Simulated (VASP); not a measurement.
Input:

```
RuSe
1.0
    3.45800     0.00000     0.00000
    0.00000     3.45800     0.00000
    0.00000     0.00000     3.45800
Ru Se
1 1
Direct
  0.00000   0.00000   0.00000
  0.50000   0.50000   0.50000
```

The numbers are results of PBE GGA, VASP's PBE PAW potentials (set 64) (plane waves; VASP), not measurements. Run with 400 eV cut-off, 10×10×10 Γ-centred mesh, first-order Methfessel-Paxton smearing of 0.10 eV, potentials Ru_pv Se.

Energy and stress use the plane-wave basis of the starting cell.

**Question.** The ions, cell shape and volume are relaxed. Predict the relaxed structure.

**Answer.** 
```
RuSe
1.0
    3.12857     0.00000     0.00000
    0.00000     3.12857     0.00000
    0.00000     0.00000     3.12857
Ru Se
1 1
Direct
  0.00000   0.00000   0.00000
  0.50000   0.50000   0.50000
```
Space group Pm-3m (221), at a tolerance of 0.03 Å.

**Question.** How do energy and volume change from the first to the last step?

**Answer.** The energy (σ→0) changes by -565.2 meV/atom and the volume by -25.9 %, in 7 ionic steps.

| step | E(σ→0) (eV) | max force (eV/Å) | pressure (GPa) | volume (Å³) |
|---|---|---|---|---|
| 1 | -11.0381 | 0.000 | -24.99 | 41.35 |
| 2 | -11.3073 | 0.000 | 59.24 | 24.90 |
| 3 | -12.1670 | 0.000 | -1.71 | 30.93 |
| 4 | -12.1684 | 0.000 | -0.46 | 30.71 |
| 5 | -12.1683 | 0.000 | 0.63 | 30.51 |
| 6 | -12.1683 | 0.000 | -0.73 | 30.76 |
| 7 | -12.1686 | 0.000 | 0.01 | 30.62 |

The structure was generated: RuSe was put into the CsCl type type (Pm-3m), which need not be its known phase. This run relaxes it. Symmetry was kept, so distortions that lower it aren't found.
